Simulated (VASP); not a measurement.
Calculation: PBE GGA, VASP's PBE PAW potentials (set 64) (plane waves; VASP).

The input files of a VASP run:

File POSCAR:
```
SiC
1
    1.5708000000    -2.7207050000     0.0000000000
    1.5708000000     2.7207050000     0.0000000000
    0.0000000000     0.0000000000     5.1510000000
Si C
2 2
Direct
  0.6666670000   0.3333330000   0.5000000000
  0.3333330000   0.6666670000   0.0000000000
  0.6666670000   0.3333330000   0.8750000000
  0.3333330000   0.6666670000   0.3750000000
```

**INCAR**
```
SIGMA = 0.05   # width (eV)
SYSTEM = SiC
ALGO = Normal   # blocked Davidson
EDIFF = 1E-6
LASPH = .TRUE.   # aspherical one-centre terms
LREAL = .FALSE.
ISMEAR = 0   # Gaussian
ENCUT = 520
ISIF = 2   # forces and stress, cell fixed
PREC = Accurate
GGA = PE
NELM = 100
LWAVE = .FALSE.
LCHARG = .FALSE.
```

### KPOINTS
```
K-points
0
gamma
 7 7 4
```

POTCAR, in this order: Si C (PBE.64 set). Program: vasp_std.

Output of the run:

File OSZICAR:
```
       N       E                     dE             d eps       ncg     rms          rms(c)
DAV:   1     0.369418954659E+02    0.36942E+02   -0.74339E+03   576   0.119E+03
DAV:   2    -0.301887997827E+02   -0.67131E+02   -0.61357E+02   836   0.187E+02
DAV:   3    -0.333955874772E+02   -0.32068E+01   -0.31867E+01   752   0.418E+01
DAV:   4    -0.334388931577E+02   -0.43306E-01   -0.43262E-01   744   0.554E+00
DAV:   5    -0.334397114819E+02   -0.81832E-03   -0.81813E-03   744   0.738E-01    0.116E+01
DAV:   6    -0.301202553668E+02    0.33195E+01   -0.10357E+01   708   0.201E+01    0.511E+00
DAV:   7    -0.300620540644E+02    0.58201E-01   -0.78883E-01   736   0.591E+00    0.232E+00
DAV:   8    -0.300474832449E+02    0.14571E-01   -0.42467E-02   656   0.157E+00    0.533E-01
DAV:   9    -0.300468890797E+02    0.59417E-03   -0.61072E-03   716   0.603E-01    0.133E-01
DAV:  10    -0.300471822149E+02   -0.29314E-03   -0.86525E-04   676   0.204E-01    0.565E-02
DAV:  11    -0.300471952785E+02   -0.13064E-04   -0.16419E-04   688   0.948E-02    0.126E-02
DAV:  12    -0.300471964959E+02   -0.12174E-05   -0.58156E-06   716   0.197E-02    0.341E-03
DAV:  13    -0.300471970437E+02   -0.54779E-06   -0.29697E-07   428   0.474E-03
   1 F= -.30047197E+02 E0= -.30047197E+02  d E =-.889449E-11
```

OUTCAR:
```
------------------------ aborting loop because EDIFF is reached ----------------------------------------
  FORCE on cell =-STRESS in cart. coord.  units (eV):
  Direction    XX          YY          ZZ          XY          YZ          ZX
  --------------------------------------------------------------------------------------
  Total       -2.5971228     -2.5971220     -2.3482720      0.0000000      0.0000000      0.0000000
  in kB      -94.5103055    -94.5102771    -85.4545293      0.0000000      0.0000000      0.0000000
  external PRESSURE =     -91.4917040 kB  Pullay stress =       0.0000000 kB
  volume of cell :       44.03
      direct lattice vectors                 reciprocal lattice vectors
     1.570800000 -2.720705000  0.000000000     0.318309142 -0.183775896  0.000000000
     1.570800000  2.720705000  0.000000000     0.318309142  0.183775896  0.000000000
     0.000000000  0.000000000  5.151000000     0.000000000  0.000000000  0.194137061
  FREE ENERGIE OF THE ION-ELECTRON SYSTEM (eV)
  ---------------------------------------------------
  free  energy   TOTEN  =       -30.0471970437 eV

  energy  without entropy=      -30.0471970437  energy(sigma->0) =      -30.04719704
```
(Selected blocks of OUTCAR.)

**OUTCAR**
```
 val. band max:        7.5774655326   @ k =   0.0000   0.0000   0.0000

 cond. band min:      10.2196849831   @ k =   0.2857   0.2857   0.0000


 Fermi energy:         7.7853679746

 k-point     1 :       0.0000    0.0000    0.0000
  band No.  band energies     occupation
      1      -7.5118      2.00000
      2      -4.1579      2.00000
      3      -0.7958      2.00000
      4       6.2835      2.00000
      5       6.2836      2.00000
      6       7.4380      2.00000
      7       7.5774      2.00000
      8       7.5775      2.00000
      9      11.8456      0.00000
     10      13.1181      0.00000
     11      13.8645      0.00000
     12      13.8645      0.00000

 k-point     2 :       0.1429    0.0000    0.0000
  band No.  band energies     occupation
      1      -7.1767      2.00000
      2      -3.8744      2.00000
      3      -0.4989      2.00000
      4       4.6208      2.00000
      5       5.7739      2.00000
      6       6.3503      2.00000
      7       7.1841      2.00000
      8       7.3662      2.00000
      9      12.2995      0.00000
     10      13.6111      0.00000
     11      14.0441      0.00000
     12      14.4525      0.00000

 k-point     3 :       0.2857    0.0000    0.0000
  band No.  band energies     occupation
      1      -6.2046      2.00000
      2      -3.1319      2.00000
      3       0.2113      2.00000
      4       2.1006      2.00000
      5       4.0418      2.00000
      6       4.9494      2.00000
      7       6.2475      2.00000
      8       6.8454      2.00000
      9      11.1114      0.00000
     10      12.8429      0.00000
     11      14.2380      0.00000
     12      14.7971      0.00000

 k-point     4 :       0.4286   -0.0000    0.0000
  band No.  band energies     occupation
      1      -4.8071      2.00000
      2      -2.7598      2.00000
      3      -0.0652      2.00000
      4       1.8214      2.00000
      5       2.1360      2.00000
      6       4.4433      2.00000
...
```

The compound is SiC in the wurtzite structure, the rare 2H polytype. The cell was not relaxed at this level and is stretched, as the negative pressure shows. The 7 × 7 × 4 mesh misses the point K (1/3, 1/3, 0), where 2H-SiC has its conduction band minimum, so the printed minimum lies too high and the gap read from it is too wide.
